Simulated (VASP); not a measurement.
All values below come from PBEsol GGA, VASP's PBE PAW potentials (set 64) (plane waves; VASP 6.6.1).

The input files of a VASP run:

File KPOINTS:
```
kpoints
0
gamma
  15 15 11
```

### INCAR
```
SYSTEM = FePd
PREC = Accurate
ENCUT = 400
EDIFF = 1E-7
NELM = 100
ALGO = Normal
LREAL = .FALSE.
LASPH = .TRUE.
ISMEAR = -5
GGA = PS
LMAXMIX = 4
ISPIN = 2
MAGMOM = 2.9 0.3
LORBIT = 11
LWAVE = .FALSE.
LCHARG = .TRUE.
NEDOS = 601
ISIF = 2
```

File POSCAR:
```
FePd
1
    2.6645250515     0.0000000000     0.0000000000
    0.0000000000     2.6645250515     0.0000000000
    0.0000000000    -0.0000000000     3.7064637313
Fe Pd
1 1
Direct
  0.0000000000   0.0000000000   0.0000000000
  0.5000000000   0.5000000000   0.5000000000
```

POTCAR, in this order: Fe Pd (PBE.64 set). Program: vasp_std.

The resulting files:

OUTCAR:
```
 ion  position               nearest neighbor table
   1  0.000  0.000  0.000-   2 2.64   2 2.64   2 2.64   2 2.64   2 2.64   2 2.64   2 2.64   2 2.64
  LATTYP: Found a simple tetragonal cell.
 ALAT       =     2.6645250515
 C/A-ratio  =     1.3910410522
 Subroutine PRICEL returns:
 Original cell was already a primitive cell.
 Subroutine GETGRP returns: Found 16 space group operations
The static configuration has the point symmetry D_4h.
The dynamic configuration has the point symmetry D_4h.
The overall configuration has the point symmetry D_4h.
 Subroutine INISYM returns: Found 16 space group operations
 Subroutine IBZKPT returns following result:
 Found    216 irreducible k-points:

 Following reciprocal coordinates:
            Coordinates               Weight
  0.000000  0.000000  0.000000      1.000000
  0.066667  0.000000  0.000000      4.000000
  0.133333  0.000000  0.000000      4.000000
  0.200000  0.000000  0.000000      4.000000
  0.266667  0.000000  0.000000      4.000000
  0.333333  0.000000  0.000000      4.000000
  0.400000  0.000000  0.000000      4.000000
  0.466667  0.000000  0.000000      4.000000
  0.066667  0.066667  0.000000      4.000000
  0.133333  0.066667  0.000000      8.000000
  0.200000  0.066667  0.000000      8.000000
  0.266667  0.066667  0.000000      8.000000
  0.333333  0.066667  0.000000      8.000000
  0.400000  0.066667  0.000000      8.000000
  0.466667  0.066667  0.000000      8.000000
  0.133333  0.133333  0.000000      4.000000
  0.200000  0.133333  0.000000      8.000000
  0.266667  0.133333  0.000000      8.000000
  0.333333  0.133333  0.000000      8.000000
  0.400000  0.133333  0.000000      8.000000
  0.466667  0.133333  0.000000      8.000000
  0.200000  0.200000  0.000000      4.000000
  0.266667  0.200000  0.000000      8.000000
...
```

File OSZICAR:
```
       N       E                     dE             d eps       ncg     rms          rms(c)
DAV:   1     0.773133405235E+02    0.77313E+02   -0.74639E+03 13526   0.110E+03
DAV:   2    -0.146162448458E+02   -0.91930E+02   -0.83282E+02 13135   0.233E+02
DAV:   3    -0.166750883383E+02   -0.20588E+01   -0.20334E+01 16516   0.447E+01
DAV:   4    -0.166993305488E+02   -0.24242E-01   -0.24265E-01 15259   0.401E+00
DAV:   5    -0.167001313790E+02   -0.80083E-03   -0.80225E-03 17618   0.809E-01    0.159E+01
DAV:   6    -0.190817193594E+02   -0.23816E+01   -0.21273E+01 14487   0.973E+01    0.308E+01
DAV:   7    -0.150512869065E+02    0.40304E+01   -0.13025E+01 16465   0.937E+01    0.767E+00
DAV:   8    -0.150321687255E+02    0.19118E-01   -0.53334E-01 16112   0.106E+01    0.397E+00
DAV:   9    -0.149716737048E+02    0.60495E-01   -0.10423E-01 18886   0.710E+00    0.163E+00
DAV:  10    -0.149531541823E+02    0.18520E-01   -0.43816E-02 19465   0.445E+00    0.550E-01
DAV:  11    -0.149525516332E+02    0.60255E-03   -0.26499E-03 16610   0.623E-01    0.188E-01
DAV:  12    -0.149525787848E+02   -0.27152E-04   -0.13677E-04 15440   0.118E-01    0.658E-02
DAV:  13    -0.149526121654E+02   -0.33381E-04   -0.41240E-05 16451   0.106E-01    0.424E-02
DAV:  14    -0.149525881233E+02    0.24042E-04   -0.66387E-06 17978   0.673E-02    0.155E-02
DAV:  15    -0.149525887092E+02   -0.58588E-06   -0.13111E-06 19584   0.202E-02    0.833E-03
DAV:  16    -0.149525900912E+02   -0.13820E-05   -0.90848E-07 15331   0.228E-02    0.212E-03
DAV:  17    -0.149525895741E+02    0.51706E-06   -0.75752E-08  7249   0.332E-03    0.681E-04
DAV:  18    -0.149525892021E+02    0.37209E-06   -0.27625E-08  7054   0.178E-03    0.680E-04
DAV:  19    -0.149525892495E+02   -0.47462E-07   -0.47726E-09  6865   0.142E-03
   1 F= -.14952589E+02 E0= -.14952589E+02  d E =0.000000E+00  mag=     3.2099
```

OUTCAR:
```
------------------------ aborting loop because EDIFF is reached ----------------------------------------
  FORCE on cell =-STRESS in cart. coord.  units (eV):
  Direction    XX          YY          ZZ          XY          YZ          ZX
  --------------------------------------------------------------------------------------
  Total       -0.0791676     -0.0791676     -0.0231138      0.0000000      0.0000000      0.0000000
  in kB       -4.8201314     -4.8201314     -1.4072874      0.0000000      0.0000000      0.0000000
  external PRESSURE =      -3.6825167 kB  Pullay stress =       0.0000000 kB
  volume of cell :       26.31
      direct lattice vectors                 reciprocal lattice vectors
     2.664525052  0.000000000  0.000000000     0.375301407  0.000000000  0.000000000
     0.000000000  2.664525052  0.000000000     0.000000000  0.375301407  0.000000000
     0.000000000  0.000000000  3.706463731     0.000000000  0.000000000  0.269798944
 POSITION                                       TOTAL-FORCE (eV/Angst)
 -----------------------------------------------------------------------------------
      0.00000      0.00000      0.00000         0.000000      0.000000      0.000000
      1.33226      1.33226      1.85323         0.000000      0.000000      0.000000
 -----------------------------------------------------------------------------------
    total drift:                                0.000000     -0.000000     -0.000000
  FREE ENERGIE OF THE ION-ELECTRON SYSTEM (eV)
  ---------------------------------------------------
  free  energy   TOTEN  =       -14.9525892495 eV

  energy  without entropy=      -14.9525892495  energy(sigma->0) =      -14.95258925

 total charge

# of ion       s       p       d       tot
------------------------------------------
    1        0.439   0.443   6.130   7.011
    2        0.559   0.627   8.492   9.678
--------------------------------------------------
tot          0.998   1.070  14.621  16.689

 magnetization (x)

# of ion       s       p       d       tot
------------------------------------------
    1        0.002  -0.012   2.879   2.869
    2       -0.030  -0.071   0.407   0.306
--------------------------------------------------
tot         -0.028  -0.083   3.286   3.175
```
(Selected blocks of OUTCAR.)

For a metal the tetrahedron method with Blöchl corrections gives inexact stress and forces.

The compound is FePd in the L1_0 structure. It was relaxed first.
